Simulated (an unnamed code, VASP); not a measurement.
# Cross-check of TiSeS between VASP and the unnamed code

Aim: how closely do two programs agree when they are given the same cell, functional and k mesh? Of the first pair: The structure shown is the start of the unnamed-code relaxation below; VASP solves that cell, so the two are compared at the walk's first step.

Calculated with the unnamed code; plane waves, with VASP 6.6.1 beside it; PBEsol.

## (1) The structure

The cell holds 3 atoms: 1 Ti, 1 S and 1 Se. Its edges and angles: a = 3.580 Å, b = 3.453 Å, c = 30.000 Å, α = 90.0°, β = 90.0°, γ = 121.2°. Vacuum lies along c.

## (2) the unnamed code: relaxation, PBEsol

The unnamed code runs on its PAW soft_1 files.

The two programs are compared at the cell with which this relaxation starts, whose forces are those of its first step.

Contents of input.yaml:

```yaml
crystal:
  lattice:
    - [3.5804426503, 0.0, 0.0]
    - [-1.7902213252, 2.9530993257, 0.0]
    - [0.0, 0.0, 30.0]
  atoms:
    - { symbol: Ti, position: [-0.0013831963, -0.0027663926, 0.335426368] }
    - { symbol: S, position: [0.3365301221, 0.6730602442, 0.3790697132] }
    - { symbol: Se, position: [0.6648530743, 0.3297061485, 0.2821705855] }
  periodic: [true, true, false]
kpoints:
  mp_grid: { grid: [15, 15, 1] }
hamiltonian:
  xc: pbesol
  pseudopotentials: { kind: paw, paw: { folder: soft_1 }, xc_functional: pbe }
scf:
  occupations: { method: methfessel_paxton, width: 0.2 }
output:
  forces: true
  stress: true
  eigenvalues: true
relax:
  adjacent_minimum: "off"
  f_tol: 0.001
  max_steps: 60
```

Started as:

```console
> dft run input.yaml --threads 8 --pin off --max-ram 16384MiB --backend cpu --events-out ev --progress --plain --runs-dir out
```

Numbers of over 12 decimals in the logs are rounded to 6 here.

Log:

```text
Warning: output.stress: scf.convergence.dr2_threshold = 1e-9 eV (the default of a walk held to its f_tol) is looser than the 3e-10 eV advised for a printed stress (1e-10 eV for each atom of the cell: 3). What an SCF threshold leaves in a stress goes as its square root, and in the free energy as the threshold itself, and one threshold admits the most on a small cell: [figures from the program's tests cut] Every solve  [...]
Engine: dft, x86_64-unknown-linux-gnu
Pseudopotentials: kind: paw
Pseudopotential: Ti, paw, valence charge 12, recommended cutoff 420 eV (normal), soft_1/Ti.paw
Pseudopotential: S, paw, valence charge 6, recommended cutoff 420 eV (normal), soft_1/S.paw
Pseudopotential: Se, paw, valence charge 16, recommended cutoff 420 eV (normal), soft_1/Se.paw
Functional definition: PBEsol
  exchange = pbesol_x
  correlation = pbesol_c
Crystal: 3 atoms, lattice volume = 317.202 Å³
Basis set: ecut = 420 eV, 6181 PW (Γ), exchange–correlation on 48×48×432 points (8 copies of the dense FFT grid, shifted against one another)
Bands: 21, of which v1, the nominal top of the filled ones, is band 17 counted from 1 (16 counted from 0)
Symmetry: 2 space group operations
Space group: Cm (ITA 8), of the structure as read, at distance tolerance 6.8e-5 Å
k-points: 64 of 225 (time reversal used)
Non-local potential: Ti, projectors of the file, l = 0: 3, l = 1: 2, l = 2: 3, l = 3: 1
Non-local potential: S, projectors of the file, l = 0: 2, l = 1: 2, l = 2: 1
Non-local potential: Se, projectors of the file, l = 0: 2, l = 1: 2, l = 2: 3, l = 3: 1
PAW form: soft (Blöchl's): semilocal exchange-correlation on the pseudo side does not see the compensation charge
PAW frozen core: Ti, regenerated for the run's functional, and the local potential with it (the file was generated under x = pbe(κ = 0.804, μ = 0.219515), c = pbe(β = 0.066725))
PAW frozen core: S, regenerated for the run's functional, and the local potential with it (the file was generated under x = pbe(κ = 0.804, μ = 0.219515), c = pbe(β = 0.066725))
PAW frozen core: Se, regenerated for the run's functional, and the local potential with it (the file was generated under x = pbe(κ = 0.804, μ = 0.219515), c = pbe(β = 0.066725))
PAW one-centre angular grid: Ti, 590 points (default); XC on 64 Gauss nodes
PAW one-centre angular grid: S, 110 points (default); XC on 64 Gauss nodes
PAW one-centre angular grid: Se, 590 points (default); XC on 64 Gauss nodes
Initial density: superposition of atomic densities (neutral atoms: chi_scale 0, normalization atom)
Initial wavefunctions: pseudopotential atomic-orbital guess
Functional: x = pbesol(κ = 0.804, μ = 0.123457), c = pbesol(β = 0.046)
SCF iter   1: F=—  HF=-8787.406618 eV  |F-HF|=—  |Δ(HF+E_count)|=         —  Δρ=2.74e-2  dr2=2.98e0  ethr=3.10e-3  ⟨swp⟩=14.2  Hψ=10712  notcnv=0
preconditioner: auto → LDOS  [insulator: Δε(μ)=0.251 eV  Ē_g=7.538 eV  σ=0.200 eV  W_gap=0.81  n_scr=16 (ndim 8)  ℏωp=8.3 eV  f_vac=0.768  D(μ)=0.19/eV (n_scr^D=2)  ε∞_Penn≈2.2  β→1.0]
SCF iter   2: F=—  HF=-8791.110345 eV  |F-HF|=—  |Δ(HF+E_count)|=    3.70e0  S|Δr|=    0.00e0  Δρ=1.09e-1  dr2=5.90e1  ethr=3.10e-3  ⟨swp⟩=5.0  Hψ=4265  notcnv=0  recentre
SCF iter   3: F=—  HF=-8786.869969 eV  |F-HF|=—  |Δ(HF+E_count)|=    4.24e0  S|Δr|=    0.00e0  Δρ=1.66e-2  dr2=1.12e0  ethr=3.10e-3  ⟨swp⟩=4.7  Hψ=4391  notcnv=0
SCF iter   4: F=—  HF=-8786.678455 eV  |F-HF|=—  |Δ(HF+E_count)|=   1.92e-1  S|Δr|=    0.00e0  Δρ=4.95e-3  dr2=1.79e-1  ethr=3.10e-3  ⟨swp⟩=2.9  Hψ=2461  notcnv=0
SCF iter   5: F=—  HF=-8786.660487 eV  |F-HF|=—  |Δ(HF+E_count)|=   1.80e-2  S|Δr|=    0.00e0  Δρ=2.46e-3  dr2=6.15e-2  ethr=5.26e-4  ⟨swp⟩=2.9  Hψ=2180  notcnv=0
SCF iter   6: F=—  HF=-8786.653355 eV  |F-HF|=—  |Δ(HF+E_count)|=   7.13e-3  S|Δr|=    0.00e0  Δρ=7.34e-4  dr2=2.81e-3  ethr=1.81e-4  ⟨swp⟩=2.7  Hψ=1919  notcnv=0
SCF iter   7: F=—  HF=-8786.652708 eV  |F-HF|=—  |Δ(HF+E_count)|=   6.47e-4  S|Δr|=    0.00e0  Δρ=1.40e-4  dr2=4.46e-4  ethr=8.27e-6  ⟨swp⟩=3.2  Hψ=2689  notcnv=0
[...]
SCF iter  11: F=-8786.652753 eV  HF=-8786.652753 eV  |F-HF|=1.54e-8  |Δ(HF+E_count)|=   2.17e-8  S|Δr|=    0.00e0  Δρ=1.47e-6  dr2=3.05e-8  ethr=2.94e-10  ⟨swp⟩=11.7  Hψ=7513  notcnv=0
SCF 1 converged in 11 iterations: F = -8786.652753 eV  dr2 = 3.05e-8
  greatest PAW one-centre occupation: 1.000 electrons in one spin orbital (limit 2), on the Se atom at site 2 (counted from 0), in its partial waves of l = 2
relax step   1: F+E_penalty+E_count = -8786.65275266 eV  Δ(F+E_penalty+E_count) = +0.000e0 eV  max|allowed force component| = 8.655e-2 eV/Å  Δτ_max = 0.0000 Å  (11 SCF iters, dr2 threshold 1.00e-7 eV, accepted)
[...]
relax step   2: F+E_penalty+E_count = -8786.65322350 eV  Δ(F+E_penalty+E_count) = -4.708e-4 eV  max|allowed force component| = 5.948e-2 eV/Å  Δτ_max = 0.0120 Å  (6 SCF iters, dr2 threshold 4.68e-7 eV, accepted)
[...]
relax step   3: F+E_penalty+E_count = -8786.65341925 eV  Δ(F+E_penalty+E_count) = -1.957e-4 eV  max|allowed force component| = 1.406e-2 eV/Å  Δτ_max = 0.0042 Å  (5 SCF iters, dr2 threshold 2.21e-7 eV, accepted)
[...]
relax step   4: F+E_penalty+E_count = -8786.65344361 eV  Δ(F+E_penalty+E_count) = -2.436e-5 eV  max|allowed force component| = 5.175e-3 eV/Å  Δτ_max = 0.0015 Å  (6 SCF iters, dr2 threshold 1.23e-8 eV, accepted)
[...]
relax step   5: F+E_penalty+E_count = -8786.65344869 eV  Δ(F+E_penalty+E_count) = -5.085e-6 eV  max|allowed force component| = 5.258e-4 eV/Å  Δτ_max = 0.0013 Å  (7 SCF iters, accepted)
SCF converged after 7 iterations
Stability not checked: this state was not tested for a lower state beside it, because cold or Methfessel-Paxton smearing, or corrected tetrahedra, fill the levels in a way that the test cannot read (fill_not_monotonic; see scf.lower_state_search)
Free energy (F): -8786.653449 eV
Harris-Foulkes:  -8786.653449 eV  (|F-HF|=3.62e-10)
Internal energy: -8786.656388 eV  (E = F + TS)
E sigma→0 (E₀):  -8786.654183 eV
Entropy (-TS):   0.002939 eV (0.980 meV/atom)
Fermi energy:    -5.467792 eV
--- Per-component energies (eV) ---
  E_band       = -1060.626372
  E_kinetic    = 494.799866
  E_local      = -64238.130228  (includes V_loc(G=0)·N_el)
  E_nonlocal   = -257.501465
  E_hartree    = 31814.131314
  E_xc         = -287.684160
  E_vxc        = -317.630250  (∫ρ·V_xc dr)
  E_paw        = -3694.623283  (= ΣΔE_a)
  E_vpaw       = -370.426992  (= ΣTr[D̂ρ^β])
  E_aug_tail   = -0.000444  (compensation charges beyond the density's cutoff)
  E_ewald      = 27381.142227
  E_core_change = 1.209786  (= ΣΔE_core)
  E_smearing   = 0.002939  (= −TS)
  E_closure    = 0.000000  (closes the sum)
  Σ components = -8786.653449   (vs F -8786.653449, Δ=0.00e0)
--- Forces (eV/Å), atoms counted from 1 ---
  atom   1  Ti    -0.00000000     0.00006041    -0.00034290
  atom   2  S     -0.00000000     0.00046615     0.00044532
  atom   3  Se     0.00000000    -0.00052545    -0.00010284
  max |Σ_I F_I| component: 1.11e-6 eV/Å
--- 2D stress c σ (N/m, compression-positive) ---
       -3.139833      -0.000000      -0.000000
       -0.000000      -0.655034       0.000000
        0.000000       0.000000       0.000000
  P = ½ c Tr σ = -1.8974 N/m
--- Band table (eV; the first three rows and the last of 64) ---
  k-point 0: bands = [... 13 lower, -8.2247, -6.9498, -5.3758, -5.2491, -5.1537, -4.9738, -4.4526, -1.9495]
  k-point 1: bands = [... 13 lower, -8.4136, -6.8003, -5.7816, -5.6810, -4.8763, -4.8618, -4.3052, -2.0944]
  k-point 2: bands = [... 13 lower, -8.4488, -6.6880, -6.4230, -6.2119, -4.9116, -4.4950, -4.1207, -2.5189]
  k-point 63: bands = [... 13 lower, -8.6318, -8.4715, -7.8037, -7.1425, -4.7030, -4.2008, -4.0654, -2.7646]
--- Relaxed structure (5 steps of the walk, 5 accepted, 0 SCFs on fresh bases) ---
  F+E_penalty+E_count = -8786.65344869 eV   max|allowed force component| = 5.258e-4 eV/Å
  cell:  # Å, volume = 317.2021 Å³
    - [3.5804426503, 3.031088878304858e-11, 0.0]
    - [-1.790221325175, 2.953099, 0.0]
    - [0.0, 0.0, 30.0]
  atoms:
    - { symbol: Ti, position: [-0.00184942, -0.00369885, 0.335466] }
    - { symbol: S, position: [0.337315, 0.674630, 0.378804] }
    - { symbol: Se, position: [0.664534, 0.329069, 0.282397] }
```

Run time: 20 s. Hardware: 8 threads of Intel Xeon Platinum 8581C at 2.10GHz (Emerald Rapids), shared host; peak memory 1.1 GiB.

## (3) VASP: single point, PBEsol, start cell, pair 1

The same cell, functional, mesh and smearing now go to VASP, with its own data sets.

Lines of VASP's logs that name or quote its potential files are left out.

Contents of INCAR:

```
SYSTEM = TiSeS
PREC = Accurate
ENCUT = 400
EDIFF = 1E-06
NELM = 120
ISMEAR = 1
SIGMA = 0.2
LREAL = .FALSE.
ALGO = Normal
GGA = PS
NBANDS = 18
LASPH = .TRUE.
LORBIT = 11
LWAVE = .FALSE.
LCHARG = .FALSE.
ISIF = 2
LDIPOL = .TRUE.
IDIPOL = 3
DIPOL = 0.5 0.5 0.332
LVHAR = .TRUE.
GGA_COMPAT = .FALSE.
NELMDL = -8
KPAR = 2
```

Contents of POSCAR:

```
TiSeS
1.0
    3.5804426503      0.0000000000      0.0000000000
   -1.7902213252      2.9530993257      0.0000000000
    0.0000000000      0.0000000000     30.0000000000
Ti S Se
1 1 1
Direct
    0.9986168769      0.9972337537      0.3354263667
    0.3365301639      0.6730603277      0.3790697000
    0.6648530735      0.3297061469      0.2821706000
```

Contents of KPOINTS:

```
Automatic mesh
0
Gamma
15 15 1
0 0 0
```

The projector-augmented-wave data sets are Ti_sv, S and Se (PBE family, release 64).

Started as:

```console
> mpirun -np 2 vasp_std
```

Log:

```text
[banner, memory and clock lines left out]
running    2 mpi-ranks, on    1 nodes
 distrk:  each k-point on    1 cores,    2 groups
 distr:  one band on    1 cores,    1 groups

 POSCAR found type information on POSCAR TiS Se
 POSCAR found :  3 types and       3 ions
|                                                                             |
|               ----> ADVICE to this user running VASP <----                  |
|                                                                             |
|     You enforced a specific xc type in the INCAR file but a different       |
|     [... a line on the potential file left out ...]
|     I HOPE YOU KNOW WHAT YOU ARE DOING!                                     |
|                                                                             |

 LDA part: xc-table for (Slater+PW92), standard interpolation
 POSCAR, INCAR and KPOINTS ok, starting setup
 FFT: planning ... GRIDC
 FFT: planning ... GRID_SOFT
 FFT: planning ... GRID
 WAVECAR not read
 entering main loop
       N       E                     dE             d eps       ncg     rms          rms(c)
DAV:   1     0.156822458570E+03    0.15682E+03   -0.96058E+03  2824   0.822E+02
DAV:   2     0.402543332273E+00   -0.15642E+03   -0.15274E+03  3056   0.228E+02
DAV:   3    -0.227518419076E+02   -0.23154E+02   -0.23028E+02  4092   0.806E+01
DAV:   4    -0.236691006616E+02   -0.91726E+00   -0.91544E+00  3208   0.156E+01
DAV:   5    -0.237354168608E+02   -0.66316E-01   -0.66301E-01  3600   0.337E+00
DAV:   6    -0.237360317856E+02   -0.61492E-03   -0.61489E-03  3312   0.411E-01
DAV:   7    -0.237360523762E+02   -0.20591E-04   -0.20590E-04  3564   0.625E-02
DAV:   8    -0.237360525480E+02   -0.17174E-06   -0.17145E-06  3300   0.688E-03    0.135E+01
DAV:   9    -0.214916595686E+02    0.22444E+01   -0.32536E+01  2892   0.455E+01    0.108E+01
DAV:  10    -0.207167959973E+02    0.77486E+00   -0.23578E+01  3190   0.343E+01    0.593E+00
DAV:  11    -0.202618228735E+02    0.45497E+00   -0.45510E+00  2486   0.167E+01    0.236E+00
DAV:  12    -0.202000601562E+02    0.61763E-01   -0.34193E-01  2602   0.461E+00    0.795E-01
DAV:  13    -0.201961091028E+02    0.39511E-02   -0.19600E-02  2918   0.100E+00    0.471E-01
DAV:  14    -0.201952606339E+02    0.84847E-03   -0.39134E-03  2732   0.403E-01    0.286E-01
[...]
DAV:  21    -0.201942707633E+02   -0.65501E-04   -0.51277E-06  2736   0.131E-02    0.852E-03
DAV:  22    -0.201943218777E+02   -0.51114E-04   -0.31091E-06  2834   0.687E-03    0.366E-03
DAV:  23    -0.201943778289E+02   -0.55951E-04   -0.24739E-06  2538   0.536E-03    0.237E-03
DAV:  24    -0.201944043111E+02   -0.26482E-04   -0.18765E-06  2386   0.545E-03    0.457E-03
DAV:  25    -0.201944134850E+02   -0.91739E-05   -0.33184E-07  2072   0.272E-03    0.134E-03
DAV:  26    -0.201944197451E+02   -0.62600E-05   -0.49116E-07  1930   0.339E-03    0.221E-03
DAV:  27    -0.201944272165E+02   -0.74715E-05   -0.63568E-07  2070   0.361E-03    0.701E-04
DAV:  28    -0.201944278987E+02   -0.68218E-06   -0.28783E-08  1566   0.119E-03
   1 F= -.20194428E+02 E0= -.20195331E+02  d E =0.270899E-02
```

Hardware: 2 MPI ranks of Intel Xeon Platinum 8375C at 2.90GHz (Ice Lake), shared host.

OUTCAR, selected parts (step 3):

```text
ion  position               nearest neighbor table
   1  0.999  0.997  0.335-   2 2.39   2 2.42   2 2.42   3 2.54   3 2.59   3 2.59
   2  0.337  0.673  0.379-   1 2.39   1 2.42   1 2.42
   3  0.665  0.330  0.282-   1 2.54   1 2.59   1 2.59

  LATTYP: Found a base centered orthorhombic cell.
 ALAT       =     3.5804426503
 B/A-ratio  =     1.6495721977
 C/A-ratio  =     8.3788522622

 Subroutine GETGRP returns: Found  2 space group operations
 (whereof  2 operations were pure point group operations)

The static configuration has the point symmetry C_1h.

 Found     64 irreducible k-points:

   k-points           NKPTS =     64   k-points in BZ     NKDIM =     64   number of bands    NBANDS=     18

   dimension x,y,z NGX =    24 NGY =   24 NGZ =  196
   dimension x,y,z NGXF=    48 NGYF=   48 NGZF=  392

   ENCUT  =  400.0 eV  29.40 Ry    5.42 a.u.   5.84  5.63 48.92*2*pi/ulx,y,z

   NELECT =      24.0000    total number of electrons

 k-points in reciprocal lattice and weights: Automatic mesh
   0.00000000  0.00000000  0.00000000       0.004
   0.06666667  0.00000000  0.00000000       0.018
   0.13333333  0.00000000  0.00000000       0.018
   0.20000000  0.00000000  0.00000000       0.018
   0.26666667  0.00000000  0.00000000       0.018
   0.33333333  0.00000000  0.00000000       0.018
   0.40000000  0.00000000  0.00000000       0.018
   0.46666667  0.00000000  0.00000000       0.018
   0.00000000  0.06666667  0.00000000       0.009
[...]
0.00000000  0.46666667  0.00000000       0.009
   0.06666667  0.46666667  0.00000000       0.009

 dipolmoment           0.000000      0.000000     -0.000572 electrons x Angstroem

 average (electrostatic) potential at core
       1 -85.0035       2 -94.8037       3 -61.1492

 E-fermi :  -3.4346

 k-point     1 :       0.0000    0.0000    0.0000
  band No.  band energies     occupation
    ...
      6     -16.0130      2.00000
      7      -8.0773      2.00000
      8      -6.4083      2.00000
      9      -6.1477      2.00000
     10      -4.9165      2.00000
     11      -3.3202      0.18594
     12      -3.2067     -0.06842
     13      -3.0943     -0.03696
     14      -2.9452     -0.00292
     15      -2.4342     -0.00000
    ...

 k-point     2 :       0.0667    0.0000    0.0000
  band No.  band energies     occupation
    ...
      8      -6.5266      2.00000
      9      -6.1705      2.00000
     10      -4.7952      2.00000
     11      -3.8599      2.01040
     12      -3.5000      1.52170
     13      -2.9555     -0.00365
     14      -2.6668     -0.00000
     15      -2.2854     -0.00000
     16      -0.1717     -0.00000
     17       0.1039     -0.00000
    ...

 k-point     3 :       0.1333    0.0000    0.0000
  band No.  band energies     occupation
    ...
      8      -6.8369      2.00000
      9      -6.1539      2.00000
     10      -4.7931      2.00000
     11      -4.5080      2.00000
     12      -3.8690      2.00883
     13      -2.9767     -0.00563
     14      -2.3502     -0.00000
     15      -2.0728     -0.00000
     16      -0.6009     -0.00000
     17      -0.0108     -0.00000
    ...

  Total       -2.2386597     -0.5537715     -0.2301904      0.0000000      0.0624268     -0.0000000
  in kB      -11.3073969     -2.7970819     -1.1626842      0.0000000      0.3153159     -0.0000000
  external PRESSURE =      -5.0890543 kB  Pullay stress =       0.0000000 kB

  energy-cutoff  :      400.00
  volume of cell :      317.20
      direct lattice vectors                 reciprocal lattice vectors
     3.580442650  0.000000000  0.000000000     0.279295075  0.169313641  0.000000000
    -1.790221325  2.953099326  0.000000000     0.000000000  0.338627283  0.000000000
     0.000000000  0.000000000 30.000000000     0.000000000  0.000000000  0.033333333

 POSITION                                       TOTAL-FORCE (eV/Angst)
 -----------------------------------------------------------------------------------
      1.79022      2.94493     10.06279         0.000000     -0.016059      0.020189
      0.00000      1.98761     11.37209        -0.000000      0.030755     -0.059291
      1.79022      0.97366      8.46512         0.000000     -0.014696      0.039102
 -----------------------------------------------------------------------------------
    total drift:                               -0.000001     -0.000004      0.000038

  FREE ENERGIE OF THE ION-ELECTRON SYSTEM (eV)
  ---------------------------------------------------
  free  energy   TOTEN  =       -20.1944278987 eV

  energy  without entropy=      -20.1971368893  energy(sigma->0) =      -20.19533090

 vacuum level on the upper side and lower side of the slab         2.035         2.045

 total charge
# of ion       s       p       d       tot
------------------------------------------
    1        2.186   6.178   1.820  10.183
    2        1.344   2.373   0.000   3.718
    3        1.476   2.333   0.032   3.842
--------------------------------------------------
tot          5.006  10.884   1.852  17.743

[... 3 further parts left out ...]
```

This run has no spin polarisation, so a moment on Ti, if there is one, isn't seen.

## (4) Comparison

Known differences besides the potentials themselves: the unnamed code cuts the interaction across the vacuum, VASP repeats the sheet with a dipole correction (LDIPOL); the data sets hold 34 valence electrons in the unnamed code (on its PAW soft_1 files) and 24 in VASP; the cutoff is 420 eV in the unnamed code and 400 eV in VASP; the unnamed code makes its cores anew for this functional, VASP keeps those of its PBE data sets. Total energies have different zeros and are not compared.

Forces (eV/Å; atoms numbered as in POSCAR):

| atom | unnamed code x, y, z | VASP x, y, z |
| --- | --- | --- |
| Ti1 | 0.000, -0.018, 0.017 | 0.000, -0.016, 0.020 |
| S2 | 0.000, 0.030, -0.087 | 0.000, 0.031, -0.059 |
| Se3 | 0.000, -0.012, 0.069 | 0.000, -0.015, 0.039 |

The forces differ by 14 meV/Å r.m.s., which is 49.4 % of the r.m.s. force of 0.028 eV/Å (both taken over all components). Where the cell holds vacuum, a pressure given here is an average over it and none of the material.

## (5) Other set-ups

Further runs change the set-up of one program: the unnamed code's method, potentials or start, or VASP's data sets, cutoff or form of LDA. The table gives that difference for each run.

| run | r.m.s. force difference (meV/Å) |
| --- | --- |
| as above | 14 |
| VASP with the data sets Ti, S and Se_sv_GW and a cutoff of 620 eV | 22 |

## (6) the unnamed code: relaxation, PBEsol

This run makes the geometry at which the two programs are then compared.

The structure compared here is the end of the unnamed-code relaxation.

This is the run of step 2 again, met here at its other cell.

[end of part 1 of 2]

[Lines on the potential files, build, host, timing and source positions are cut from VASP's logs without a mark.]

[Logs are printed without paths, hosts, clocks, repeated set-up lines and the standing remarks that a program may print on its own settings, such as how far it seeks lower states.]

[Hosts, paths, dates, database ids (printed as entryN), source tags and the programs' standing remarks are cut or masked in the printed files.]

[VASP runs that did not converge can be left out without a line of their own.]
